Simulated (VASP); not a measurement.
Calculation: PBE GGA, VASP's PBE PAW potentials (set 64) (plane waves; VASP).

The input files of a VASP run:

### INCAR
```
SYSTEM = Re16O
PREC = Normal; ENCUT = 400; LREAL = .FALSE.
LASPH = .TRUE.
EDIFF = 1E-6; NELM = 100; NELMIN = 4
ALGO = Normal; LMAXMIX = 6
ISMEAR = 1; SIGMA = 0.1
GGA = PE
LWAVE = .FALSE.; LCHARG = .FALSE.; LORBIT = 11
LVHAR = .TRUE.
DIPOL = 0.5 0.5 0.5
LDIPOL = .TRUE.; IDIPOL = 3
```

POSCAR:
```
Re16O
1
    5.5447392891     0.0000000000     0.0000000000
    2.7723696446     4.8018848518     0.0000000000
    0.0000000000     0.0000000000    20.8103891829
Re O
16 1
Direct
  0.8334740677   0.3332624662   0.3425544654
  0.3332624662   0.3332624662   0.3425544654
  0.8333330000   0.8333330000   0.3433133511
  0.3332624662   0.8334740677   0.3425544654
  0.0003609742   0.0003609742   0.4437754543
  0.4992780516   0.0003609742   0.4437754543
  0.0003609742   0.4992780516   0.4437754543
  0.5000000000   0.5000000000   0.4435285574
  0.8344415659   0.3327787171   0.5567870037
  0.3327787171   0.3327787171   0.5567870037
  0.8333330000   0.8333330000   0.5531826107
  0.3327787171   0.8344415659   0.5567870037
  0.9956041057   0.9956041057   0.6603456578
  0.5087917886   0.9956041057   0.6603456578
  0.9956041057   0.5087917886   0.6603456578
  0.5000000000   0.5000000000   0.6537716270
  0.1666670000   0.1666670000   0.7204171100
```

### KPOINTS
```
K-points
0
gamma
 6 6 1
```

POTCAR, in this order: Re O (PBE.64 set). Program: vasp_std. Read from the step before: WAVECAR.

What VASP printed:

File OSZICAR:
```
       N       E                     dE             d eps       ncg     rms          rms(c)
DAV:   1    -0.198319190430E+03   -0.19832E+03   -0.19756E-02  1944   0.181E+00    0.344E-01
DAV:   2    -0.198672181213E+03   -0.35299E+00   -0.17360E+00  1952   0.157E+01    0.257E+00
DAV:   3    -0.198303438538E+03    0.36874E+00   -0.11708E+00  1936   0.142E+01    0.395E-01
DAV:   4    -0.198311015636E+03   -0.75771E-02   -0.10441E-01  1904   0.203E+00    0.186E-01
DAV:   5    -0.198312763692E+03   -0.17481E-02   -0.19829E-02  1904   0.570E-01    0.807E-02
DAV:   6    -0.198313186238E+03   -0.42255E-03   -0.46111E-03  1928   0.225E-01    0.553E-02
DAV:   7    -0.198313283058E+03   -0.96820E-04   -0.13381E-03  1856   0.149E-01    0.366E-02
DAV:   8    -0.198313282183E+03    0.87526E-06   -0.35819E-04  1304   0.952E-02    0.300E-02
DAV:   9    -0.198313291413E+03   -0.92301E-05   -0.12979E-04  1440   0.470E-02    0.269E-02
DAV:  10    -0.198313294562E+03   -0.31491E-05   -0.46597E-05  1080   0.227E-02    0.234E-02
DAV:  11    -0.198313293446E+03    0.11159E-05   -0.18803E-05   880   0.272E-02    0.266E-02
DAV:  12    -0.198313292207E+03    0.12396E-05   -0.83596E-06   864   0.179E-02    0.251E-02
DAV:  13    -0.198313286256E+03    0.59507E-05   -0.79140E-06   784   0.472E-02    0.272E-02
DAV:  14    -0.198313285236E+03    0.10202E-05   -0.15075E-05  1048   0.458E-02    0.286E-02
DAV:  15    -0.198313286869E+03   -0.16328E-05   -0.17485E-05  1056   0.374E-02    0.114E-02
DAV:  16    -0.198313287832E+03   -0.96341E-06   -0.55125E-06   832   0.322E-02
   1 F= -.19831329E+03 E0= -.19831086E+03  d E =-.727844E-02
```

File OUTCAR:
```
------------------------ aborting loop because EDIFF is reached ----------------------------------------
  FORCE on cell =-STRESS in cart. coord.  units (eV):
  Direction    XX          YY          ZZ          XY          YZ          ZX
  --------------------------------------------------------------------------------------
  Total       -8.9663552     -8.9663543     -0.6794960     -0.0000000      0.0000000      0.0000000
  in kB      -25.9270704    -25.9270679     -1.9648275     -0.0000000      0.0000000      0.0000000
  external PRESSURE =     -17.9396553 kB  Pullay stress =       0.0000000 kB
  volume of cell :      554.08
      direct lattice vectors                 reciprocal lattice vectors
     5.544739289  0.000000000  0.000000000     0.180351131 -0.104125779  0.000000000
     2.772369645  4.801884852  0.000000000     0.000000000  0.208251558  0.000000000
     0.000000000  0.000000000 20.810389183     0.000000000  0.000000000  0.048052922
 POSITION                                       TOTAL-FORCE (eV/Angst)
 -----------------------------------------------------------------------------------
      5.54532      1.60029      7.12869         0.000456     -0.000263     -0.006370
      2.77178      1.60029      7.12869        -0.000456     -0.000263     -0.006370
      6.93092      4.00157      7.14448         0.000000      0.000000     -0.024908
      4.15855      4.00225      7.12869         0.000000      0.000527     -0.006370
      0.00300      0.00173      9.23514        -0.010392     -0.006000     -0.002908
      2.76937      0.00173      9.23514         0.010392     -0.006000     -0.002908
      1.38618      2.39748      9.23514         0.000000      0.012000     -0.002908
      4.15855      2.40094      9.23000         0.000000      0.000000      0.005098
      5.54935      1.59797     11.58695        -0.009092      0.005250      0.026794
      2.76776      1.59797     11.58695         0.009092      0.005250      0.026794
      6.93092      4.00157     11.51195         0.000000      0.000000     -0.017184
      4.15855      4.00689     11.58695        -0.000000     -0.010499      0.026794
      8.28055      4.78078     13.74205        -0.008428     -0.004866      0.002017
      5.58130      4.78078     13.74205         0.008428     -0.004866      0.002017
      6.93092      2.44316     13.74205         0.000000      0.009732      0.002017
      4.15855      2.40094     13.60524         0.000000      0.000000     -0.006825
      1.38619      0.80032     14.99216         0.000000      0.000000     -0.014780
 -----------------------------------------------------------------------------------
    total drift:                                0.001960      0.001129     -0.002683
  FREE ENERGIE OF THE ION-ELECTRON SYSTEM (eV)
  ---------------------------------------------------
  free  energy   TOTEN  =      -198.3132878322 eV

  energy  without entropy=     -198.3060093888  energy(sigma->0) =     -198.31086168

 total charge

# of ion       s       p       d       tot
------------------------------------------
    1        0.629   0.524   4.813   5.967
    2        0.629   0.524   4.813   5.967
    3        0.631   0.527   4.819   5.977
    4        0.629   0.524   4.813   5.967
    5        0.623   0.682   4.853   6.157
    6        0.623   0.682   4.853   6.157
    7        0.623   0.682   4.853   6.157
    8        0.619   0.672   4.842   6.132
    9        0.618   0.677   4.821   6.116
   10        0.618   0.677   4.821   6.116
   11        0.626   0.679   4.791   6.096
   12        0.618   0.677   4.821   6.116
   13        0.611   0.587   4.804   6.002
   14        0.611   0.587   4.804   6.002
   15        0.611   0.587   4.804   6.002
   16        0.646   0.509   4.919   6.074
   17        1.607   3.382   0.000   4.989
--------------------------------------------------
tot         11.573  13.178  77.246 101.997
```
(Selected blocks of OUTCAR.)

OUTCAR:
```
 val. band max:        0.6836008566   @ k =   0.5000   0.1667   0.0000

 cond. band min:       0.7276274150   @ k =   0.3333   0.1667   0.0000


 Fermi energy:         0.6903494170

 k-point     1 :       0.0000    0.0000    0.0000
  band No.  band energies     occupation
      1     -18.9793      2.00000
      2      -8.5520      2.00000
      3      -7.2820      2.00000
      4      -6.2735      2.00000
      5      -6.0013      2.00000
      6      -6.0012      2.00000
      7      -5.8065      2.00000
      8      -5.5744      2.00000
      9      -5.4975      2.00000
     10      -5.4699      2.00000
     11      -5.4699      2.00000
     12      -5.2273      2.00000
     13      -5.1816      2.00000
     14      -5.1816      2.00000
     15      -4.8892      2.00000
     16      -4.8892      2.00000
     17      -4.8833      2.00000
     18      -4.3084      2.00000
     19      -4.3083      2.00000
     20      -4.1108      2.00000
     21      -3.8027      2.00000
     22      -3.8027      2.00000
     23      -3.6848      2.00000
     24      -3.5059      2.00000
     25      -3.5058      2.00000
     26      -2.7558      2.00000
     27      -2.3959      2.00000
     28      -2.3959      2.00000
     29      -2.1582      2.00000
     30      -1.5580      2.00000
     31      -1.2633      2.00000
     32      -1.2633      2.00000
     33      -1.1252      2.00000
     34      -1.0542      2.00000
     35      -1.0542      2.00000
     36      -0.9949      2.00000
     37      -0.9949      2.00000
     38      -0.8697      2.00000
     39      -0.8697      2.00000
     40      -0.8597      2.00000
     41      -0.8154      2.00000
     42      -0.5588      2.00000
     43      -0.5313      2.00000
     44      -0.5313      2.00000
     45      -0.3110      2.00000
     46      -0.3110      2.00000
     47       0.0266      2.00000
     48       0.0266      2.00000
     49       0.0587      2.00000
     50       0.1220      2.00000
     51       0.1605      2.00000
...
```

At this cut-off the stress carries a Pulay error, which pulls relaxed volumes low. Unless said otherwise, spin-orbit coupling is left out, though it shifts the bands of the heavy elements here.

The cell is a thin slab with vacuum, built from Re (hcp): (001) face, O adsorbed.
